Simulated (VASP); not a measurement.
Given:

```
AuCu3
1.0
    5.34594     0.00000     0.00000
   -2.67297     4.62972     0.00000
    0.00000     0.00000    26.03296
Cu Au
15 5
Direct
  0.83828   0.16172   0.33343
  0.83828   0.67655   0.33343
  0.32345   0.16172   0.33343
  0.16676   0.83324   0.41599
  0.16676   0.33351   0.41599
  0.66649   0.83324   0.41599
  0.50000   0.50000   0.50000
  0.50000   0.00000   0.50000
  0.00000   0.50000   0.50000
  0.83324   0.16676   0.58401
  0.83324   0.66649   0.58401
  0.33351   0.16676   0.58401
  0.16172   0.83828   0.66657
  0.16172   0.32345   0.66657
  0.67655   0.83828   0.66657
  0.33333   0.66667   0.33005
  0.66667   0.33333   0.41662
  0.00000   0.00000   0.50000
  0.33333   0.66667   0.58338
  0.66667   0.33333   0.66995
```

All values below come from PBE GGA, VASP's PBE PAW potentials (set 64) (plane waves; VASP). Run with PREC = Normal, LREAL = Auto, 400 eV cut-off, 6×6×1 Γ-centred mesh, first-order Methfessel-Paxton smearing of 0.10 eV, potentials Cu Au.

Unless said otherwise, spin-orbit coupling is left out, though it shifts the bands of the heavy elements here.

Question: Predict the energy per atom (σ→0), band gap (on the k-mesh) with the smallest direct gap where there is one.

Answer: 
```
Item                                                         Value
------------------------  ----------------------------------------
band gap (on the k-mesh)  none (metal, semimetal or under 0.01 eV)
energy per atom (σ→0)                               -3.475 eV/atom
```

Total energies compare only between runs with the same potentials, cut-off and functional.

The cell is a thin slab with vacuum, built from Cu3Au (L1_2): (111) face.
